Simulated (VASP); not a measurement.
Method: r2SCAN meta-GGA, VASP's PBE PAW potentials (set 64) (plane waves; VASP 6.6.1).

VASP ran on this input.

KPOINTS:
```
Automatic mesh
0
Gamma
4 4 4
0 0 0
```

POSCAR:
```
PtAs2
1
    5.9859815009    -0.0000000000    -0.0000000000
    0.0000000000     5.9859815009     0.0000000000
    0.0000000000     0.0000000000     5.9859815009
As Pt
8 4
Direct
  0.6169106146   0.8830893854   0.1169106146
  0.1169106146   0.6169106146   0.8830893854
  0.6169106146   0.6169106146   0.6169106146
  0.3830893854   0.3830893854   0.3830893854
  0.8830893854   0.1169106146   0.6169106146
  0.8830893854   0.3830893854   0.1169106146
  0.1169106146   0.8830893854   0.3830893854
  0.3830893854   0.1169106146   0.8830893854
  0.0000000000   0.5000000000   0.5000000000
  0.5000000000   0.0000000000   0.5000000000
  0.0000000000   0.0000000000   1.0000000000
  0.5000000000   0.5000000000   1.0000000000
```

### INCAR
```
EDIFF = 1E-6
EDIFFG = -0.02   ! ionic stop
SYSTEM = PtAs2
LCHARG = .False.
IBRION = 2
ALGO = Normal
LREAL = .False.
PREC = Accurate
ENCUT = 400
NSW = 60   ! most ionic steps
LMAXMIX = 6   ! l cut-off of mixed one-centre charges
NELM = 100   ! most electronic steps
METAGGA = R2SCAN
SIGMA = 0.05   ! width (eV)
LWAVE = .False.
LASPH = .True.   ! aspherical one-centre terms
LMIXTAU = .True.
ISIF = 3   ! ions, shape and volume
ISMEAR = 0
```

POTCAR, in this order: As Pt (PBE.64 set). Program: vasp_std.

**Question.** Estimate the energy per atom (σ→0), volume per atom.

**Answer.** 
The energy per atom (σ→0) is -27.573 eV/atom and the volume per atom is 18.07 Å³/atom.

File OSZICAR:
```
...
DAV:   3    -0.330880578165E+03    0.24596E-05   -0.25428E-04  1184   0.768E-02    0.555E-02
DAV:   4    -0.330880559163E+03    0.19002E-04   -0.15690E-04  1176   0.465E-02    0.142E-02
DAV:   5    -0.330880580827E+03   -0.21664E-04   -0.47056E-05  1120   0.328E-02    0.629E-03
DAV:   6    -0.330880583786E+03   -0.29590E-05   -0.69981E-06  1160   0.132E-02    0.460E-03
DAV:   7    -0.330880585659E+03   -0.18732E-05   -0.20998E-06   632   0.785E-03    0.122E-03
DAV:   8    -0.330880586812E+03   -0.11535E-05   -0.60803E-07   528   0.408E-03    0.421E-04
DAV:   9    -0.330880586852E+03   -0.39354E-07   -0.62921E-08   528   0.122E-03
   4 F= -.33088059E+03 E0= -.33088059E+03  d E =-.269152E-02
```

The compound is PtAs2 in the pyrite structure. This run relaxes it. Symmetry was kept, so distortions that lower it aren't found. The start is the result of an earlier pass.
